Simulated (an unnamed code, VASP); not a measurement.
# Al61GaO93 (amorphous Al2O3): VASP beside the unnamed code, part 2 of 2

Wanted: the spread between two codes on one cell, functional and k mesh. Of the first pair: The structure shown is the start of the unnamed-code relaxation below; VASP solves that cell, so the two are compared at the walk's first step.

VASP 6.6.1 and the unnamed code.

So far. Step 3 (VASP: single point, RPBE, start cell, pair 1): The run ends at a pressure of 5.57 GPa, with forces up to 2.4 eV/Å.

### Step 6. VASP: single point, RPBE, relaxed atoms in a fixed cell, pair 2

Level of this step: RPBE, zero-moment start; plane waves and PAW (Al, Ga_d, O) (VASP).

The same cell, functional, mesh and smearing now go to VASP, with its own data sets.

Input file INCAR:

```
SYSTEM = Al61GaO93
PREC = Accurate
ENCUT = 520
EDIFF = 1E-06
NELM = 200
ISMEAR = -1
SIGMA = 0.025
LREAL = Auto
ALGO = Normal
GGA = RP
NBANDS = 485
ISPIN = 2
MAGMOM = 0 -0 -0 -0 0 0 -0 -0 0 0 -0 0 0 0 0 -0 0 0 -0 -0 -0 0 0 -0 -0 0 -0 0 0 0 0 0 0 0 0 0 0 0 0 0 0 -0 -0 0 0 0 -0 0 0 0 -0 -0 0 0 0 0 0 0 0 0 -0 -0 0 0 -0 0 -0 0 0 -0 0 0 -0 0 -0 0 0 0 0 -0 0 0 -0 -0 0 0 0 -0 -0 -0 0 -0 -0 0 0 -0 0 -0 -0 0 -0 -0 0 0 0 0 -0 0 0 0 0 -0 -0 0 -0 -0 0 0 -0 -0 0 -0 0 -0 0 0 0 0 -0 0 -0 -0 -0 0 0 0 -0 0 -0 0 -0 -0 0 -0 0 0 0 0 0 -0 -0 -0 0 0 0
LORBIT = 11
LWAVE = .FALSE.
LCHARG = .FALSE.
ISIF = 2
LASPH = .TRUE.
GGA_COMPAT = .FALSE.
```

Input file POSCAR:

```
Al61GaO93
1.0
   11.8191000000      0.0000000000      0.0000000000
    0.0000000000     11.8191000000      0.0000000000
    0.0000000000      0.0000000000     11.8191000000
Al Ga O
61 1 93
Direct
    0.6831800000      0.3134300000      0.4720800000
    0.2112700000      0.2599600000      0.5135000000
[... 1 atom line left out ...]
    0.0399300000      0.6935300000      0.4318600000
[... 5 atom lines left out ...]
    0.8281600000      0.7616600000      0.8394300000
[... 7 atom lines left out ...]
    0.9261700000      0.0862200000      0.6949600000
[... 2 atom lines left out ...]
    0.6912800000      0.6724900000      0.6263700000
[... 3 atom lines left out ...]
    0.0656600000      0.8182500000      0.6956900000
    0.8679300000      0.1133200000      0.4598700000
[... 3 atom lines left out ...]
    0.7040400000      0.0689200000      0.6197400000
[... 1 atom line left out ...]
    0.2160500000      0.8700300000      0.3582200000
[... 2 atom lines left out ...]
    0.9191100000      0.5716900000      0.7132600000
[... 3 atom lines left out ...]
    0.6650000000      0.9487100000      0.8502300000
[... 1 atom line left out ...]
    0.9523700000      0.8949600000      0.3111100000
[... 3 atom lines left out ...]
    0.7923400000      0.5366500000      0.4373800000
[... 7 atom lines left out ...]
    0.7162000000      0.7666500000      0.3344500000
    0.1012000000      0.0775300000      0.3708700000
[... 5 atom lines left out ...]
    0.6243600000      0.0171400000      0.3655200000
    0.5027400000      0.9463600000      0.6148100000
    0.8553100000      0.8449400000      0.5493800000
[... 2 atom lines left out ...]
    0.6066500000      0.9954100000      0.7185600000
    0.8419500000      0.0024900000      0.5792700000
[... 2 atom lines left out ...]
    0.7437000000      0.1822400000      0.5204300000
[... 1 atom line left out ...]
    0.7136600000      0.8143700000      0.5947000000
[... 2 atom lines left out ...]
    0.9732900000      0.0131400000      0.4016800000
    0.6837200000      0.6549400000      0.4279600000
[... 3 atom lines left out ...]
    0.7822700000      0.1337200000      0.7412400000
    0.0073700000      0.9552400000      0.7357300000
[... 4 atom lines left out ...]
    0.6983900000      0.6915000000      0.7831900000
[... 8 atom lines left out ...]
    0.5980900000      0.0232100000      0.5151500000
[... 3 atom lines left out ...]
    0.2057800000      0.8824900000      0.6326200000
[... 1 atom line left out ...]
    0.7597800000      0.0592800000      0.3222700000
[... 2 atom lines left out ...]
    0.5517300000      0.6145300000      0.5990400000
    0.8386600000      0.8352700000      0.3865000000
[... 2 atom lines left out ...]
    0.2090300000      0.9999700000      0.4381600000
    0.9513100000      0.1869200000      0.5791000000
[... 2 atom lines left out ...]
    0.5999200000      0.8699400000      0.3266900000
    0.9303600000      0.6038300000      0.3772100000
[... 3 atom lines left out ...]
    0.0752500000      0.5599600000      0.6778200000
[... 4 atom lines left out ...]
    0.4471700000      0.8508500000      0.5093300000
[... 10 atom lines left out ...]
    0.8020400000      0.9039800000      0.8497400000
[... 8 atom lines left out ...]
    0.0770900000      0.8079100000      0.3350800000
[... 5 atom lines left out ...]
    0.1499900000      0.5887300000      0.4455600000
    0.0042300000      0.7822500000      0.5521400000
    0.9388800000      0.7234700000      0.7481800000
[... 2 atom lines left out ...]
    0.8184500000      0.5897100000      0.5948500000
[... 1 atom line left out ...]
    0.7768700000      0.7122800000      0.2042800000
    0.9439400000      0.8901100000      0.1612000000
```

Input file KPOINTS:

```
Automatic mesh
0
Gamma
1 1 1
0 0 0
```

The projector-augmented-wave data sets are Al, Ga_d and O (PBE family, release 64).

On the command line:

```bash
> export OMP_NUM_THREADS=3
> mpirun -np 1 vasp_gam
```

Log:

```text
[banner, memory and clock lines left out]
running    1 mpi-ranks, on    1 nodes
[...]
Offloading initialized ...    1 GPUs detected
[...]
[... a notice as in an earlier step ...]

 LDA part: xc-table for (Slater+PW92), standard interpolation
 POSCAR, INCAR and KPOINTS ok, starting setup
[...]
entering main loop
       N       E                     dE             d eps       ncg     rms          rms(c)
DAV:   1     0.781267994874E+04    0.78127E+04   -0.41997E+05  1940   0.159E+03
DAV:   2    -0.441262954924E+03   -0.82539E+04   -0.78741E+04  2516   0.404E+02
DAV:   3    -0.121088881905E+04   -0.76963E+03   -0.76112E+03  2294   0.139E+02
DAV:   4    -0.123714416139E+04   -0.26255E+02   -0.26114E+02  2424   0.279E+01
[...]
DAV:  17    -0.108201459623E+04   -0.18735E-05   -0.37162E-05  2544   0.174E-02    0.127E-02
DAV:  18    -0.108201459656E+04   -0.33338E-06   -0.38342E-05  2256   0.131E-02    0.691E-03
DAV:  19    -0.108201459689E+04   -0.33138E-06   -0.47357E-06  1864   0.443E-03
   1 F= -.10820146E+04 E0= -.10820146E+04  d E =-.506129E-11  mag=    -0.0000
```

Hardware: 1 × NVIDIA H100 80GB HBM3 (shared with other runs) with 1 MPI rank × 3 threads of AMD EPYC 7R13 (Zen 3), shared host.

OUTCAR, selected parts (step 6):

```text
 magnetization (x)
# of ion       s       p       d       tot
------------------------------------------
    1       -0.000  -0.000   0.000  -0.000
    2        0.000   0.000   0.000   0.000
    3        0.000   0.000   0.000   0.000
    4       -0.000   0.000   0.000   0.000
    5       -0.000   0.000   0.000  -0.000
    6        0.000  -0.000   0.000   0.000
[...]
153       -0.000  -0.000   0.000  -0.000
  154       -0.000  -0.000   0.000  -0.000
  155       -0.000  -0.000   0.000  -0.000
--------------------------------------------------
tot         -0.000  -0.000   0.000  -0.000
```

The run ends at a pressure of 5.30 GPa, with forces up to 0.063 eV/Å.

### Step 7. Side by side

The two programs side by side:

| quantity | unnamed code | VASP | difference |
| --- | --- | --- | --- |
| gap on the k mesh (eV) | 3.634 | 3.623 | +0.011 |

The largest component of a force difference here is 57 meV/Å. A gap on the mesh is an upper bound, since the band edges may lie between its points.

### Step 8. Outcome

| Property | Result |
| --- | --- |
| r.m.s. force difference (single point, RPBE, start cell, pair 1) | 12 meV/Å |
| difference in gap on the k mesh (single point, RPBE, relaxed atoms in a fixed cell, pair 2) | 0.011 eV |
| r.m.s. force difference (single point, RPBE, relaxed atoms in a fixed cell, pair 2) | 11 meV/Å |

**Reading.** The r.m.s. force difference is 12 meV/Å (single point, RPBE, start cell, pair 1), at about the 12 meV/Å picked in this series as the mark of a large difference. How closely two codes agree says nothing of how well the functional describes the real material.

[Lines on the potential files, build, host, timing and source positions are cut from VASP's logs without a mark.]

[Logs are printed without paths, hosts, clocks, repeated set-up lines and the standing remarks that a program may print on its own settings, such as how far it seeks lower states.]

[Hosts, paths, dates, database ids (printed as entryN), source tags and the programs' standing remarks are cut or masked in the printed files.]

[VASP runs that did not converge can be left out without a line of their own.]
